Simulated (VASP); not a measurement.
A convergence study with VASP on Li2Se (antifluorite): a few settings are varied, all else stays as given below, so the limit is that of these other settings. The cell's lengths are 1 % over those of the tabulated start and one atom is moved, so it is off equilibrium.

```
Li2Se
1.0
    0.00000     3.03000     3.03000
    3.03000     0.00000     3.03000
    3.03000     3.03000     0.00000
Li Se
2 1
Direct
  0.25000   0.25000   0.25000
  0.75000   0.75000   0.75000
  0.99000   0.01000   0.01000
```

The numbers are results of PBE GGA, VASP's PBE PAW potentials (set 64) (plane waves; VASP 6.6.1), not measurements. The last row used: 700 eV cut-off, 5×5×5 Γ-centred mesh, Gaussian smearing of 0.050 eV, potentials Li_sv Se.

| setting | E (eV/atom) | pressure (GPa) | largest force (eV/Å) | electronic steps |
|---|---|---|---|---|
| ALGO = Normal, EDIFF = 1E-2 | -3.7067 | -0.21 | 0.173 | 8 |
| ALGO = Normal, EDIFF = 1E-3 | -3.7067 | -0.89 | 0.176 | 9 |
| ALGO = Normal, EDIFF = 1E-4 | -3.7068 | -0.82 | 0.176 | 11 |
| ALGO = Normal, EDIFF = 1E-5 | -3.7068 | -0.82 | 0.176 | 11 |
| ALGO = Normal, EDIFF = 1E-6 | -3.7068 | -0.89 | 0.176 | 13 |
| ALGO = Normal, EDIFF = 1E-8 | -3.7068 | -0.89 | 0.176 | 17 |
| ALGO = Normal, EDIFF = 1E-9 | -3.7068 | -0.89 | 0.176 | 18 |
| ALGO = Fast, EDIFF = 1E-2 | -3.7064 | 0.05 | 0.173 | 8 |
| ALGO = Fast, EDIFF = 1E-3 | -3.7067 | -1.24 | 0.177 | 10 |
| ALGO = Fast, EDIFF = 1E-4 | -3.7068 | -0.87 | 0.175 | 12 |
| ALGO = Fast, EDIFF = 1E-5 | -3.7068 | -0.89 | 0.176 | 15 |
| ALGO = Fast, EDIFF = 1E-6 | -3.7068 | -0.89 | 0.176 | 18 |
| ALGO = Fast, EDIFF = 1E-7 | -3.7068 | -0.89 | 0.176 | 22 |
| ALGO = Fast, EDIFF = 1E-8 | -3.7068 | -0.89 | 0.176 | 31 |
| ALGO = All, EDIFF = 1E-2 | -3.7058 | -0.95 | 0.184 | 9 |
| ALGO = All, EDIFF = 1E-3 | -3.7066 | -0.95 | 0.177 | 11 |
| ALGO = All, EDIFF = 1E-4 | -3.7068 | -0.89 | 0.175 | 15 |
| ALGO = All, EDIFF = 1E-5 | -3.7068 | -0.90 | 0.176 | 19 |
| ALGO = All, EDIFF = 1E-6 | -3.7068 | -0.89 | 0.176 | 23 |
| ALGO = All, EDIFF = 1E-7 | -3.7068 | -0.89 | 0.176 | 30 |
| ALGO = All, EDIFF = 1E-8 | -3.7068 | -0.89 | 0.176 | 38 |
| ALGO = All, EDIFF = 1E-9 | -3.7068 | -0.89 | 0.176 | 51 |

Left out are rungs that failed or repeat a setting and relaxations that didn't move; long series are thinned to 24 rows.

The compound is Li2Se in the antifluorite structure. The cell was not relaxed at this level, it is distorted from the ideal structure.
